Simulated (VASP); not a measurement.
These are PBE GGA, VASP's PBE PAW potentials (set 64) (plane waves; VASP) values and carry that method's errors.

Input for VASP

**INCAR**
```
IBRION = 2   ! conjugate gradients
ISMEAR = 0
GGA = PE
PREC = Accurate
LCHARG = F
EDIFF = 1E-6
LREAL = F
ISIF = 3   ! ions, shape and volume
SIGMA = 0.05   ! width (eV)
ALGO = Normal   ! blocked Davidson
NELM = 100
EDIFFG = -0.02   ! ionic stop
NSW = 60
ENCUT = 480
LWAVE = F
LASPH = T
SYSTEM = AlN
```

KPOINTS:
```
Automatic mesh
0
Gamma
7 7 4
0 0 0
```

**POSCAR**
```
AlN
1.0
  3.1285900000   0.0000000000   0.0000000000
 -1.5642950000   2.7094380000   0.0000000000
  0.0000000000   0.0000000000   5.0169600000
Al N
2 2
Cartesian
  1.5642965643   0.9031450969   2.5049179584
 -0.0000015643   1.8062929031   5.0133979584
  1.5642965643   0.9031450969   4.4184868416
 -0.0000015643   1.8062929031   1.9100068416
```

POTCAR, in this order: Al N (PBE.64 set). Program: vasp_std.

Output of the run:

OSZICAR:
```
       N       E                     dE             d eps       ncg     rms          rms(c)
DAV:   1     0.482109544059E+02    0.48211E+02   -0.72606E+03   576   0.112E+03
DAV:   2    -0.308267529028E+02   -0.79038E+02   -0.72889E+02   872   0.210E+02
DAV:   3    -0.344329884988E+02   -0.36062E+01   -0.35866E+01   748   0.499E+01
DAV:   4    -0.344622277926E+02   -0.29239E-01   -0.29234E-01   660   0.523E+00
DAV:   5    -0.344626543146E+02   -0.42652E-03   -0.42651E-03   736   0.646E-01    0.121E+01
DAV:   6    -0.297787341366E+02    0.46839E+01   -0.17048E+01   688   0.309E+01    0.425E+00
DAV:   7    -0.297936162547E+02   -0.14882E-01   -0.60022E-01   628   0.611E+00    0.289E+00
DAV:   8    -0.297870193997E+02    0.65969E-02   -0.74983E-02   644   0.282E+00    0.485E-01
DAV:   9    -0.297824378560E+02    0.45815E-02   -0.19559E-02   724   0.104E+00    0.243E-01
DAV:  10    -0.297830004362E+02   -0.56258E-03   -0.22386E-03   672   0.362E-01    0.129E-01
DAV:  11    -0.297829354109E+02    0.65025E-04   -0.19050E-04   660   0.108E-01    0.331E-02
DAV:  12    -0.297829372291E+02   -0.18183E-05   -0.79358E-06   628   0.285E-02    0.870E-03
DAV:  13    -0.297829369342E+02    0.29495E-06   -0.56401E-06   696   0.173E-02
   1 F= -.29782937E+02 E0= -.29782937E+02  d E =-.297829E+02
```

### OUTCAR
```
------------------------ aborting loop because EDIFF is reached ----------------------------------------
  FORCE on cell =-STRESS in cart. coord.  units (eV):
  Direction    XX          YY          ZZ          XY          YZ          ZX
  --------------------------------------------------------------------------------------
  Total       -0.0508907     -0.0508906     -0.0529497      0.0000000      0.0000000      0.0000000
  in kB       -1.9172560     -1.9172554     -1.9948281      0.0000000      0.0000000      0.0000000
  external PRESSURE =      -1.9431132 kB  Pullay stress =       0.0000000 kB
  volume of cell :       42.53
      direct lattice vectors                 reciprocal lattice vectors
     3.128590000  0.000000000  0.000000000     0.319632806  0.184540115  0.000000000
    -1.564295000  2.709438000  0.000000000     0.000000000  0.369080230  0.000000000
     0.000000000  0.000000000  5.016960000     0.000000000  0.000000000  0.199323893
  FREE ENERGIE OF THE ION-ELECTRON SYSTEM (eV)
  ---------------------------------------------------
  free  energy   TOTEN  =       -29.7829369342 eV

  energy  without entropy=      -29.7829369342  energy(sigma->0) =      -29.78293693

 reached required accuracy - stopping structural energy minimisation
```
(Selected blocks of OUTCAR.)

The structure comes from a computed database's AlN entry (P6_3mc); how it stands against other phases isn't given here. The run was set to relax ions and cell from there, but the forces already met the stopping criterion, so it ended after one ionic step with the cell unchanged and a pressure of about -1.9 kB left.
